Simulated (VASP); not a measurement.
# YSb (F-43m) in VASP: single point with PBE

Aim: the single point of YSb with PBE.

All numbers are computed with VASP 6.6.1; they aren't measurements. Logs are shortened: lines on timing, memory, paths and dates and some standing lists are left out, and cuts for length are marked.

## Step 1: The cell of the first run

It takes space group F-43m (No. 216, cubic). Conventional cell: a = 6.937 Å, b = 6.937 Å, c = 6.937 Å, α = 90.00°, β = 90.00°, γ = 90.00°. Within 4.0 Å of Y (site symmetry -43m) lie 4 Sb at 3.00 Å. Within 4.0 Å of Sb (site symmetry -43m) lie 4 Y at 3.00 Å.

## Step 2: Single point, PBE

The input, INCAR:

```
ALGO = Normal
EDIFF = 1E-6
ENCUT = 500
GGA = PE
GGA_COMPAT = False
ISIF = 2
ISMEAR = 0
LASPH = True
LCHARG = False
LREAL = False
LWAVE = False
NBANDS = 15
NELM = 120
PREC = Accurate
SIGMA = 0.01
```

The input, KPOINTS:

```
k-points
0
Gamma
  4 4 4
```

The input, POSCAR:

```
YSb
1.0
    0.0000000000      3.4682596695      3.4682596695
    3.4682596695      0.0000000000      3.4682596695
    3.4682596695      3.4682596695      0.0000000000
Y Sb
1 1
Direct
    0.0000000000      0.0000000000      0.0000000000
    0.2500000000      0.2500000000      0.2500000000
```

Potentials or basis: VASP PAW PBE potentials, release 64 (Y_sv, Sb).

Started as:

```
> cat potpaw_PBE.64/Y_sv/POTCAR potpaw_PBE.64/Sb/POTCAR > POTCAR
> mpirun -np 1 vasp_std > vasp.out
```

OUTCAR:

```text
EDIFF = 1E-6
   ENCUT = 500
   GGA = PE
   ISIF = 2
   ISMEAR = 0
   LASPH = True
   LREAL = False
   NELM = 120
   PREC = Accurate

 ion  position               nearest neighbor table
   1  0.000  0.000  0.000-   2 3.00   2 3.00   2 3.00   2 3.00
   2  0.250  0.250  0.250-   1 3.00   1 3.00   1 3.00   1 3.00

  LATTYP: Found a face centered cubic cell.
 ALAT       =     6.9365193390

  Lattice vectors:

 A1 = (   0.0000000000,   3.4682596695,   3.4682596695)
 A2 = (   3.4682596695,   0.0000000000,   3.4682596695)
 A3 = (   3.4682596695,   3.4682596695,   0.0000000000)

Analysis of symmetry for initial positions (statically):
=====================================================================
 Subroutine PRICEL returns:
 Original cell was already a primitive cell.

 Routine SETGRP: Setting up the symmetry group for a
 face centered cubic supercell.

 Subroutine GETGRP returns: Found 24 space group operations
 (whereof 24 operations were pure point group operations)
 out of a pool of 48 trial point group operations.

The static configuration has the point symmetry T_d .

Analysis of symmetry for dynamics (positions and initial velocities):
=====================================================================
 Subroutine PRICEL returns:
 Original cell was already a primitive cell.

 Routine SETGRP: Setting up the symmetry group for a
 face centered cubic supercell.

 Subroutine GETGRP returns: Found 24 space group operations
 (whereof 24 operations were pure point group operations)
 out of a pool of 48 trial point group operations.

The dynamic configuration has the point symmetry T_d .

 Subroutine INISYM returns: Found 24 space group operations
 (whereof 24 operations are pure point group operations),
 and found     1 'primitive' translations

----------------------------------------------------------------------------------------

                                     Primitive cell

  volume of cell :      83.4382

  direct lattice vectors                    reciprocal lattice vectors
     0.000000000  3.468259670  3.468259670    -0.144164523  0.144164523  0.144164523
     3.468259670  0.000000000  3.468259670     0.144164523 -0.144164523  0.144164523
     3.468259670  3.468259670  0.000000000     0.144164523  0.144164523 -0.144164523

  length of vectors
     4.904859862  4.904859862  4.904859862     0.249700278  0.249700278  0.249700278

  position of ions in fractional coordinates (direct lattice)
     0.000000000  0.000000000  0.000000000
     0.250000000  0.250000000  0.250000000

  ion indices of the primitive-cell ions
   primitive index   ion index
                 1           1
                 2           2

----------------------------------------------------------------------------------------

 KPOINTS: k-points

Automatic generation of k-mesh.
 Grid dimensions read from file:
 generate k-points for:    4    4    4

 Generating k-lattice:

  Cartesian coordinates                     Fractional coordinates (reciprocal lattice)
    -0.036041131  0.036041131  0.036041131     0.250000000  0.000000000  0.000000000
     0.036041131 -0.036041131  0.036041131     0.000000000  0.250000000  0.000000000
     0.036041131  0.036041131 -0.036041131     0.000000000  0.000000000  0.250000000

  Length of vectors
     0.062425070  0.062425070  0.062425070

  Shift w.r.t. Gamma in fractional coordinates (k-lattice)
     0.000000000  0.000000000  0.000000000

 Subroutine IBZKPT returns following result:
 ===========================================

 Found      8 irreducible k-points:

 Following reciprocal coordinates:
            Coordinates               Weight
  0.000000  0.000000  0.000000      1.000000
  0.250000  0.000000  0.000000      8.000000
  0.500000  0.000000  0.000000      4.000000
  0.250000  0.250000  0.000000      6.000000
  0.500000  0.250000  0.000000     24.000000
 -0.250000  0.250000  0.000000     12.000000
  0.500000  0.500000  0.000000      3.000000
 -0.250000  0.500000  0.250000      6.000000
   k-points           NKPTS =      8   k-points in BZ     NKDIM =      8   number of bands    NBANDS=     15
   number of dos      NEDOS =    301   number of ions     NIONS =      2
   total plane-waves  NPLWV =  46656
   dimension x,y,z NGX =    36 NGY =   36 NGZ =   36
   dimension x,y,z NGXF=    72 NGYF=   72 NGZF=   72
   ions per type =               1   1
   NGX,Y,Z   is equivalent  to a cutoff of  12.20, 12.20, 12.20 a.u.
   NGXF,Y,Z  is equivalent  to a cutoff of  24.40, 24.40, 24.40 a.u.
 SYSTEM =  unknown system
   PREC   = accura    normal or accurate (medium, high low for compatibility)
   ISTART =      0    job   : 0-new  1-cont  2-samecut
   ICHARG =      2    charge: 1-file 2-atom 10-const
   ISPIN  =      1    spin polarized calculation?
   LNONCOLLINEAR =      F non collinear calculations
   LSORBIT =      F    spin-orbit coupling
   LASPH  =      T    aspherical Exc in radial PAW
   ENCUT  =  500.0 eV  36.75 Ry    6.06 a.u.   8.94  8.94  8.94*2*pi/ulx,y,z
   NELM   =    120;   NELMIN=  2; NELMDL= -5     # of ELM steps
   EDIFF  = 0.1E-05   stopping-criterion for ELM
   LREAL  =      F    real-space projection
[... 7 lines left out ...]
   TEBEG  =    0.0;   TEEND  =   0.0 temperature during run
   PSTRESS=    0.0 pullay stress
   NELECT =      16.0000    total number of electrons
   NUPDOWN=      -1.0000    fix difference up-down
   EMIN   =  10.00;   EMAX   =-10.00  energy-range for DOS
   EFERMI =   0.00;   METHOD = LEGACY
   ISMEAR =     0;   SIGMA  =   0.01  broadening in eV -4-tet -1-fermi 0-gaus
   EFERMI_NEDOS =   21; number of points for ismear=-14 and -15
   IALGO  =     38    algorithm
   IMIX   =      4    mixing-type and parameters
     AMIX     =   0.40;   BMIX     =  1.00
     AMIX_MAG =   1.60;   BMIX_MAG =  1.00
  volume/ion in A,a.u.               =      41.72       281.53
  Fermi-wavevector in a.u.,A,eV,Ry     =   0.944046  1.783989 12.125827  0.891223
  Thomas-Fermi vector in A             =   2.071813
   LORBIT       =      0    0 simple, 1 ext, 2 COOP (PROOUT), +10 PAW based schemes
   GGA     = PE    functional components
   LHFCALC =     F    Hartree Fock is set to
   AEXX    =    0.0000 exact exchange contribution
   IVDW    =     0    specifies the selected vdW correction
   LEPSILON=     F    determine dielectric tensor
   LRPA    =     F    only Hartree local field effects (RPA)
 non-spin polarized calculation
 Gauss-broadening in eV      SIGMA  =   0.01
  energy-cutoff  :      500.00
  volume of cell :       83.44
 maximum number of plane-waves:      2148
   NGX = 17   NGY = 17   NGZ = 17

 number of electron      15.9999999 magnetization

 Free energy of the ion-electron system (eV)
  ---------------------------------------------------
  ext. energy  EPLUGINS =         0.00000000
  ---------------------------------------------------
  free energy    TOTEN  =       -11.82791501 eV

  energy without entropy =      -11.82791501  energy(sigma->0) =      -11.82791501

 E-fermi :   1.7690     XC(G=0):  -7.9972

 val. band max:        1.6859403112   @ k =   0.5000   0.5000   0.0000
 cond. band min:       3.1320743309   @ k =   0.5000   0.5000   0.0000
 fundamental gap:      1.4461340198
 Fermi energy:         1.7690226608

 k-point     1 :       0.0000    0.0000    0.0000
  band No.  band energies     occupation
      1     -40.7080      2.00000
      2     -20.6679      2.00000
      3     -20.6679      2.00000
      4     -20.6679      2.00000
      5      -6.2192      2.00000
      6       1.1609      2.00000
      7       1.1609      2.00000
      8       1.1609      2.00000
      9       4.4339      0.00000
     10       4.4339      0.00000
     11       4.5059      0.00000
     12       7.8397      0.00000
     13       7.8397      0.00000
     14       7.8397      0.00000
     15       8.8393      0.00000

 k-point     2 :       0.2500    0.0000    0.0000
  band No.  band energies     occupation
      1     -40.7075      2.00000
      2     -20.6842      2.00000
      3     -20.6703      2.00000
      4     -20.6703      2.00000
      5      -5.9587      2.00000
      6       0.4399      2.00000
      7       1.2914      2.00000
      8       1.2914      2.00000
      9       4.3334      0.00000
     10       4.3334      0.00000
     11       5.6518      0.00000
     12       6.1115      0.00000
     13       7.2108      0.00000
     14       7.2108      0.00000
     15       8.3582      0.00000

 k-point     3 :       0.5000    0.0000    0.0000
  band No.  band energies     occupation
      1     -40.7069      2.00000
      2     -20.7003      2.00000
      3     -20.6727      2.00000
      4     -20.6727      2.00000
      5      -5.6738      2.00000
      6      -0.0008      2.00000
      7       1.3871      2.00000
      8       1.3871      2.00000
      9       4.4676      0.00000
     10       4.6708      0.00000
     11       4.6708      0.00000
     12       6.0385      0.00000
     13       6.0385      0.00000
     14       6.3379      0.00000
     15       9.9655      0.00000
[... 55 lines left out ...]
 k-point     7 :       0.5000    0.5000    0.0000
  band No.  band energies     occupation
      1     -40.7065      2.00000
      2     -20.7011      2.00000
      3     -20.6791      2.00000
      4     -20.6791      2.00000
      5      -5.4875      2.00000
      6      -0.1606      2.00000
      7       1.6859      2.00000
      8       1.6859      2.00000
      9       3.1321      0.00000
     10       4.3256      0.00000
     11       5.0281      0.00000
     12       5.1935      0.00000
     13       5.1935      0.00000
     14       8.5783      0.00000
     15       9.2301      0.00000

 k-point     8 :      -0.2500    0.5000    0.2500
  band No.  band energies     occupation
      1     -40.7065      2.00000
      2     -20.6967      2.00000
      3     -20.6835      2.00000
      4     -20.6792      2.00000
      5      -5.4887      2.00000
      6       0.5381      2.00000
      7       0.6064      2.00000
      8       1.6077      2.00000
      9       3.2133      0.00000
     10       4.3544      0.00000
     11       4.8579      0.00000
     12       5.4006      0.00000
     13       6.1710      0.00000
     14       9.3197      0.00000
     15       9.3222      0.00000

------------------------ aborting loop because EDIFF is reached ----------------------------------------

  FORCE on cell =-STRESS in cart. coord.  units (eV):
  Direction    XX          YY          ZZ          XY          YZ          ZX
  --------------------------------------------------------------------------------------
  -------------------------------------------------------------------------------------
  Total        0.1362326      0.1362326      0.1362326     -0.0000000     -0.0000000      0.0000000
  in kB        2.6159341      2.6159341      2.6159341     -0.0000000     -0.0000000      0.0000000
  external PRESSURE =       2.6159341 kB  Pullay stress =       0.0000000 kB

 VOLUME and BASIS-vectors are now :
 -----------------------------------------------------------------------------
  energy-cutoff  :      500.00
  volume of cell :       83.44
      direct lattice vectors                 reciprocal lattice vectors
     0.000000000  3.468259670  3.468259670    -0.144164523  0.144164523  0.144164523
     3.468259670  0.000000000  3.468259670     0.144164523 -0.144164523  0.144164523
     3.468259670  3.468259670  0.000000000     0.144164523  0.144164523 -0.144164523

 POSITION                                       TOTAL-FORCE (eV/Angst)
 -----------------------------------------------------------------------------------
      0.00000      0.00000      0.00000        -0.000000     -0.000000     -0.000000
      1.73413      1.73413      1.73413         0.000000      0.000000      0.000000
 -----------------------------------------------------------------------------------
    total drift:                                0.000000      0.000000      0.000000

  FREE ENERGIE OF THE ION-ELECTRON SYSTEM (eV)
  ---------------------------------------------------
  free  energy   TOTEN  =       -11.8279150072 eV

  energy  without entropy=      -11.8279150072  energy(sigma->0) =      -11.82791501
```

It took 17 s on 1 thread of Intel Xeon (Emerald Rapids), shared host; peak memory 0.21 GiB.

What came out:

| Item | Value |
| --- | --- |
| Free energy | -11.8279 eV |
| Pressure | 0.3 GPa |
| Band gap on the k mesh | 1.45 eV |

Levels at points of the mesh, in eV from the valence-band top:
```
           k point  band 6  band 7  band 8  band 9  band 10  band 11
(0.00, 0.00, 0.00)   -0.52   -0.52   -0.52    2.75     2.75     2.82
(0.50, 0.00, 0.00)   -1.69   -0.30   -0.30    2.78     2.98     2.98
(0.50, 0.50, 0.00)   -1.85    0.00    0.00    1.45     2.64     3.34
```

Caveat: the structure was generated, so it needn't be the stable form of YSb; spin-orbit coupling is left out, which moves the levels of the heavy elements. A k mesh can miss the band edges.
